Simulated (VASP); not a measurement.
Calculation: PBE GGA, VASP's PBE PAW potentials (set 64) (plane waves; VASP).

VASP ran on this input.

KPOINTS:
```
K-points
0
Gamma
7 7 5
0 0 0
```

POSCAR:
```
PtTe2
4.030
  0.5000000000  -0.8660253102   0.0000000000
  0.5000000000   0.8660253102   0.0000000000
  0.0000000000   0.0000000000   1.2952853598
Te Pt
2 1
Direct
  0.3333330000   0.6666670000   0.2540000000
  0.6666670000   0.3333330000   0.7460000000
  0.0000000000   0.0000000000   0.0000000000
```

### INCAR
```
SYSTEM = PtTe2
PREC = Accurate
ENCUT = 520
EDIFF = 1E-6
NELM = 100
ALGO = Normal
LREAL = .FALSE.
LASPH = .TRUE.
ISMEAR = 1
SIGMA = 0.1
GGA = PE
LMAXMIX = 6
LWAVE = .FALSE.
LCHARG = .FALSE.
ISIF = 2
```

POTCAR, in this order: Te Pt (PBE.64 set). Program: vasp_std.

Unless said otherwise, spin-orbit coupling is left out, though it shifts the bands of the heavy elements here.

Predict the energy per atom (σ→0), pressure, band gap (on the k-mesh).

| Quantity | Value |
|---|---|
| energy per atom (σ→0) | -4.499 eV/atom |
| band gap (on the k-mesh) | none (metal, semimetal or under 0.01 eV) |
| pressure | 5.73 GPa |

**OSZICAR**
```
...
DAV:   7    -0.135251319936E+02    0.10871E+00   -0.63468E-01   981   0.812E+00    0.395E+00
DAV:   8    -0.134984965044E+02    0.26635E-01   -0.69171E-02  1058   0.242E+00    0.986E-01
DAV:   9    -0.134970465282E+02    0.14500E-02   -0.97910E-03  1079   0.907E-01    0.396E-01
DAV:  10    -0.134971964330E+02   -0.14990E-03   -0.12111E-03  1107   0.294E-01    0.894E-02
DAV:  11    -0.134971637929E+02    0.32640E-04   -0.15841E-04  1142   0.123E-01    0.333E-02
DAV:  12    -0.134971623573E+02    0.14355E-05   -0.18424E-05  1100   0.308E-02    0.287E-02
DAV:  13    -0.134971630155E+02   -0.65815E-06   -0.25937E-06  1077   0.110E-02
   1 F= -.13497163E+02 E0= -.13496189E+02  d E =-.292211E-02
```

The compound is PtTe2 in the 1T layered structure. The cell was not relaxed at this level.
